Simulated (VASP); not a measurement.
Set up this calculation in VASP 6.6.1, as the native input.

```
Task                   : single point
Functional             : PBE
Potentials or basis    : VASP PAW PBE potentials, release 64 (Dy, Te)
Cutoff                 : 520 eV
k mesh                 : 5 × 5 × 3
Occupations            : gaussian, width 0.05 eV
Spin                   : collinear spin, antiferromagnetic start
Starting moments       : [5.0, -5.0, 0.0, 0.0] μB
Hubbard terms          : Dy f U = 4 eV
Supercell matrix       : [1, 0, 0, 0, 1, 0, 0, 0, 2]
Further INCAR settings : ALGO = Normal; EDIFF = 1e-06
```

The structure of DyTe lies in POSCAR:

```
DyTe
1.0
    3.6934089000      0.0000000000      0.0000000000
    0.0000000000      3.6934089000      0.0000000000
    0.0000000000      0.0000000000      7.3868178000
Dy Te
2 2
Direct
    0.0000000000      0.0000000000      0.0000000000
    0.0000000000      0.0000000000      0.5000000000
    0.5000000000      0.5000000000      0.2500000000
    0.5000000000      0.5000000000      0.7500000000
```

The cell comes from a database or a generator and needn't be the stable form of this composition.

These files were run (other wordings do the same):

INCAR

```
PREC = Accurate
ENCUT = 520
EDIFF = 1E-6
ISMEAR = 0
SIGMA = 0.05
LREAL = F
LASPH = T
NELM = 120
ALGO = Normal
ISIF = 2
LWAVE = F
LCHARG = F
ISPIN = 2
MAGMOM = 5 -5 0 0
LORBIT = 11
LMAXMIX = 6
LDAU = T
LDAUTYPE = 2
LDAUL = 3 -1
LDAUU = 4 0
LDAUJ = 0 0
LDAUPRINT = 1
GGA = PE
```

KPOINTS

```
Automatic mesh
0
Gamma
  5 5 3
```

Potentials or basis: VASP PAW PBE potentials, release 64 (Dy, Te).

Command:

```console
$ cat potpaw_PBE.64/Dy/POTCAR potpaw_PBE.64/Te/POTCAR > POTCAR
$ mpirun -np 1 vasp_std > vasp.out
```

Results of the run:

The pressure is 9.9 GPa, the band gap on the k mesh is none (metal or under the smearing width) and the net moment is 0.00 μB per cell. The site moments are Dy +4.34, -4.34; Te +0.00 μB. The valence electrons inside the program's atomic spheres are Dy 17.90; Te 3.54.

Caveat: the magnetic or orbital state may not be the lowest; spin-orbit coupling is left out, which moves the levels of the heavy elements.

Run time: 2.7 min on 1 thread of Intel(R) Xeon(R) 6975P-C (Granite Rapids), with other jobs on the host, peak memory 0.28 GiB.
